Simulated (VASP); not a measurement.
## Input and output of a VASP PBE single-point calculation on LaP (strained rocksalt)

INCAR

```
ISIF = 2
PREC = Accurate
LWAVE = .FALSE.
SIGMA = 0.02
LASPH = .TRUE.
NSW = 0
ISMEAR = -1
EDIFF = 1E-7
LREAL = .FALSE.
GGA = PE
NELM = 120
IBRION = -1
LCHARG = .FALSE.
NBANDS = 15
ENCUT = 520
```

KPOINTS

```
KPOINTS created by Atomic Simulation Environment
0
Gamma
8 8 8
0 0 0
```

KPOINTS_OPT

```
special points
7
Reciprocal
0.0000000000 0.0000000000 0.0000000000 1
0.5000000000 0.0000000000 0.5000000000 1
0.6250000000 0.2500000000 0.6250000000 1
0.3750000000 0.3750000000 0.7500000000 1
0.5000000000 0.5000000000 0.5000000000 1
0.5000000000 0.2500000000 0.7500000000 1
0.0000000000 0.5000000000 0.5000000000 1
```

POSCAR

```
La P
 1.0000000000000000
     0.0000000000000000    3.0526313228999999    3.0526313228999999
     3.0526313228999999    0.0000000000000000    3.0526313228999999
     3.0526313228999999    3.0526313228999999    0.0000000000000000
 La  P
   1   1
Cartesian
  0.0000000000000000  0.0000000000000000  0.0000000000000000
  3.0526313228999999  3.0526313228999999  3.0526313228999999
```

VASP ran with the recommended PBE PAW datasets (16 valence electrons in the cell).

Command

```
mpirun -np 1 vasp_std
```

OSZICAR

```
N       E                     dE             d eps       ncg     rms          rms(c)
DAV:   1     0.129191273711E+03    0.12919E+03   -0.57397E+03   878   0.135E+03
DAV:   2     0.896536101049E+00   -0.12829E+03   -0.11653E+03  1106   0.196E+02
DAV:   3    -0.130634602666E+02   -0.13960E+02   -0.13347E+02  1267   0.102E+02
DAV:   4    -0.137532551016E+02   -0.68979E+00   -0.68768E+00  1537   0.179E+01
DAV:   5    -0.137769067086E+02   -0.23652E-01   -0.23647E-01  1235   0.289E+00    0.407E+00
DAV:   6    -0.134246739188E+02    0.35223E+00   -0.15381E+00  1487   0.537E+00    0.282E+00
DAV:   7    -0.134296165522E+02   -0.49426E-02   -0.95885E-02  1396   0.203E+00    0.138E+00
DAV:   8    -0.134403845734E+02   -0.10768E-01   -0.32378E-02  1367   0.179E+00    0.278E-01
DAV:   9    -0.134407272914E+02   -0.34272E-03   -0.43671E-03  1606   0.805E-01    0.205E-01
DAV:  10    -0.134407015246E+02    0.25767E-04   -0.17443E-04  1477   0.116E-01    0.686E-02
DAV:  11    -0.134406926632E+02    0.88614E-05   -0.20191E-04  1523   0.999E-02    0.236E-02
DAV:  12    -0.134406898810E+02    0.27822E-05   -0.16997E-05  1462   0.211E-02    0.576E-03
DAV:  13    -0.134406900147E+02   -0.13372E-06   -0.21746E-06  1663   0.111E-02    0.183E-03
DAV:  14    -0.134406901040E+02   -0.89366E-07   -0.20932E-07   834   0.270E-03
   1 F= -.13440690E+02 E0= -.13440601E+02  d E =-.178090E-03
       N       E                     dE             ncg
DAV:   1     0.987162690120E+03   -0.29151E+04      210
DAV:   2     0.974806015943E+02   -0.88968E+03      266
DAV:   3     0.106208418697E+02   -0.86860E+02      291
DAV:   4     0.511602331694E+01   -0.55048E+01      384
DAV:   5     0.499441216334E+01   -0.12161E+00      259
DAV:   6     0.497668547029E+01   -0.17727E-01      392
DAV:   7     0.497640439386E+01   -0.28108E-03      252
DAV:   8     0.497637647383E+01   -0.27920E-04      413
DAV:   9     0.497637585445E+01   -0.61938E-06      259
DAV:  10     0.497637580738E+01   -0.47079E-07      257
```

From OUTCAR

```
k-points           NKPTS =     29   k-points in BZ     NKDIM =     29   number of bands    NBANDS=     15

   NELECT =      16.0000    total number of electrons

   dimension x,y,z NGX =    32 NGY =   32 NGZ =   32
   dimension x,y,z NGXF=    64 NGYF=   64 NGZF=   64

  energy-cutoff  :      520.00
  volume of cell :       56.89
      direct lattice vectors                 reciprocal lattice vectors
     0.000000000  3.052631323  3.052631323    -0.163793117  0.163793117  0.163793117
     3.052631323  0.000000000  3.052631323     0.163793117 -0.163793117  0.163793117
     3.052631323  3.052631323  0.000000000     0.163793117  0.163793117 -0.163793117

 k-points in reciprocal lattice and weights: KPOINTS created by Atomic Simulation Env
   0.00000000  0.00000000  0.00000000       0.002
   0.12500000  0.00000000  0.00000000       0.016
   0.25000000  0.00000000  0.00000000       0.016
   0.37500000  0.00000000  0.00000000       0.016
   0.50000000  0.00000000  0.00000000       0.008
   0.12500000  0.12500000  0.00000000       0.012
   0.25000000  0.12500000  0.00000000       0.047
   0.37500000  0.12500000  0.00000000       0.047
   ...

 E-fermi :   6.1589

 k-point     1 :       0.0000    0.0000    0.0000
  band No.  band energies     occupation
      1     -25.8067      2.00000
      2      -9.3281      2.00000
      3      -9.3281      2.00000
      4      -9.3281      2.00000
      5      -2.9707      2.00000
      6       6.1994      0.23392
      7       6.1994      0.23392
      8       6.1994      0.23392
      9       7.9118      0.00000
     10       7.9118      0.00000
     11       7.9118      0.00000
     12       8.6517      0.00000
     13       8.7081      0.00000
     14       8.7081      0.00000
     15       9.1516      0.00000

 k-point     2 :       0.1250    0.0000    0.0000
  band No.  band energies     occupation
      1     -25.8010      2.00000
      2      -9.4229      2.00000
      3      -9.3347      2.00000
      4      -9.3347      2.00000
      5      -2.7855      2.00000
      6       5.5438      2.00000
      7       5.7981      2.00000
      8       5.7981      2.00000
      9       7.9010      0.00000
     10       8.1028      0.00000
     11       8.1028      0.00000
     12       8.8322      0.00000
     13       8.8778      0.00000
     14       8.8778      0.00000
     15       9.1533      0.00000

 k-point     3 :       0.2500    0.0000    0.0000
  band No.  band energies     occupation
      1     -25.7870      2.00000
      2      -9.6372      2.00000
      3      -9.3506      2.00000
      4      -9.3506      2.00000
      5      -2.3309      2.00000
      6       4.4173      2.00000
      7       5.1487      2.00000
      8       5.1487      2.00000
      9       8.0134      0.00000
     10       8.4864      0.00000
     11       8.4864      0.00000
     12       8.9834      0.00000
     13       8.9834      0.00000
     14       9.0169      0.00000
     15       9.1575      0.00000

 k-point     4 :       0.3750    0.0000    0.0000
  band No.  band energies     occupation
      1     -25.7730      2.00000
      2      -9.8345      2.00000
      3      -9.3663      2.00000
      4      -9.3663      2.00000
      5      -1.8482      2.00000
      6       3.5148      2.00000
      7       4.6857      2.00000
      8       4.6857      2.00000
      9       8.3262      0.00000
     10       8.7189      0.00000
     11       8.7189      0.00000
     12       9.0159      0.00000
     13       9.0159      0.00000
     14       9.0871      0.00000
     15       9.1617      0.00000

 k-point     5 :       0.5000    0.0000    0.0000
  band No.  band energies     occupation
      1     -25.7672      2.00000
      2      -9.9121      2.00000
      3      -9.3727      2.00000
      4      -9.3727      2.00000
      5      -1.6323      2.00000
      6       3.1626      2.00000
      7       4.5233      2.00000
      8       4.5233      2.00000
      9       8.5200      0.00000
     10       8.7727      0.00000
     11       8.7727      0.00000
     12       9.0240      0.00000
     13       9.0240      0.00000
     14       9.1037      0.00000
     15       9.1634      0.00000

 k-point     6 :       0.1250    0.1250    0.0000
  band No.  band energies     occupation
      1     -25.7991      2.00000
      2      -9.4184      2.00000
      3      -9.3532      2.00000
      4      -9.3532      2.00000
      5      -2.7462      2.00000
      6       5.0823      2.00000
      7       6.0097      1.99885
      8       6.0097      1.99885
      9       7.4666      0.00000
     10       8.3594      0.00000
     11       8.3594      0.00000
     12       8.7572      0.00000
     13       8.8439      0.00000
     14       8.9054      0.00000
     15       9.2143      0.00000

 k-point     7 :       0.2500    0.1250    0.0000
  band No.  band energies     occupation
      1     -25.7879      2.00000
      2      -9.5727      2.00000
      3      -9.3774      2.00000
      4      -9.3665      2.00000
      5      -2.4438      2.00000
      6       4.3985      2.00000
      7       5.4715      2.00000
      8       5.6165      2.00000
      9       7.4547      0.00000
     10       8.5883      0.00000
     11       8.6506      0.00000
     12       8.8921      0.00000
     13       8.9649      0.00000
     14       8.9853      0.00000
     15       9.1829      0.00000

 k-point     8 :       0.3750    0.1250    0.0000
  band No.  band energies     occupation
      1     -25.7740      2.00000
      2      -9.7601      2.00000
      3      -9.3931      2.00000
      4      -9.3900      2.00000
      5      -2.0498      2.00000
      6       3.8193      2.00000
      7       4.8443      2.00000
      8       5.0676      2.00000
      9       7.8457      0.00000
     10       8.7236      0.00000
     11       8.7851      0.00000
     12       8.9770      0.00000
     13       8.9992      0.00000
     14       9.0694      0.00000
     15       9.1610      0.00000

 k-point     9 :       0.5000    0.1250    0.0000
  band No.  band energies     occupation
      1     -25.7654      2.00000
      2      -9.8678      2.00000
      3      -9.4177      2.00000
      4      -9.3914      2.00000
      5      -1.7847      2.00000
      6       3.4385      2.00000
      7       4.6340      2.00000
      8       4.6921      2.00000
      9       8.3624      0.00000
     10       8.7373      0.00000
     11       8.7932      0.00000
     12       9.0031      0.00000
     13       9.0130      0.00000
     14       9.0969      0.00000
     15       9.1511      0.00000

 k-point    10 :      -0.3750    0.1250    0.0000
  band No.  band energies     occupation
      1     -25.7674      2.00000
      2      -9.8448      2.00000
      3      -9.4315      2.00000
      4      -9.3731      2.00000
      5      -1.8171      2.00000
      6       3.4691      2.00000
      7       4.5944      2.00000
      8       4.8125      2.00000
      9       8.4158      0.00000
     10       8.7083      0.00000
     11       8.7473      0.00000
     12       8.9869      0.00000
     13       9.0249      0.00000
     14       9.0926      0.00000
     15       9.1471      0.00000

 k-point    11 :      -0.2500    0.1250    0.0000
  band No.  band energies     occupation
      1     -25.7786      2.00000
      2      -9.7054      2.00000
      3      -9.4197      2.00000
      4      -9.3489      2.00000
      5      -2.1327      2.00000
      6       3.9674      2.00000
      7       4.7939      2.00000
      8       5.2525      2.00000
      9       8.1073      0.00000
     10       8.4735      0.00000
     11       8.7665      0.00000
     12       8.9333      0.00000
     13       9.0200      0.00000
     14       9.0532      0.00000
     15       9.1489      0.00000

 k-point    12 :      -0.1250    0.1250    0.0000
  band No.  band energies     occupation
      1     -25.7925      2.00000
      2      -9.5291      2.00000
      3      -9.3804      2.00000
      4      -9.3329      2.00000
      5      -2.5334      2.00000
      6       4.7728      2.00000
      7       5.2495      2.00000
      8       5.7363      2.00000
      9       7.9170      0.00000
     10       8.1689      0.00000
     11       8.5794      0.00000
     12       8.8485      0.00000
     13       8.9541      0.00000
     14       8.9888      0.00000
     15       9.1577      0.00000

 k-point    13 :       0.2500    0.2500    0.0000
  band No.  band energies     occupation
      1     -25.7807      2.00000
      2      -9.5928      2.00000
      3      -9.4133      2.00000
      4      -9.4133      2.00000
      5      -2.4252      2.00000
      6       4.1920      2.00000
      7       5.8561      2.00000
      8       5.8561      2.00000
      9       6.7879      0.00000
     10       8.8179      0.00000
     11       8.8179      0.00000
     12       8.8377      0.00000
     13       8.9224      0.00000
     14       9.0028      0.00000
     15       9.3704      0.00000

 ...

  Total       -0.6677547     -0.6677547     -0.6677547     -0.0000000     -0.0000000     -0.0000000
  in kB      -18.8050502    -18.8050502    -18.8050502     -0.0000000     -0.0000000     -0.0000000
  external PRESSURE =     -18.8050502 kB  Pullay stress =       0.0000000 kB

 POSITION                                       TOTAL-FORCE (eV/Angst)
 -----------------------------------------------------------------------------------
      0.00000      0.00000      0.00000         0.000000     -0.000000      0.000000
      3.05263      3.05263      3.05263         0.000000      0.000000      0.000000
 -----------------------------------------------------------------------------------
    total drift:                                0.000000     -0.000000     -0.000000

  FREE ENERGIE OF THE ION-ELECTRON SYSTEM (eV)
  ---------------------------------------------------
  free  energy   TOTEN  =       -13.4406901040 eV

  energy  without entropy=      -13.4405120143  energy(sigma->0) =      -13.44060106
```

The gap between bands v and c is -0.08 eV (bands overlap: a metal), the least direct gap is 0.16 eV and the pressure is -1.9 GPa.

Band v is the last that the valence electrons fill when counted band by band, and c is the next.

The run took about 28 s on one core of a shared host (Intel Xeon Platinum 8488C) and held 0.19 GiB at most.
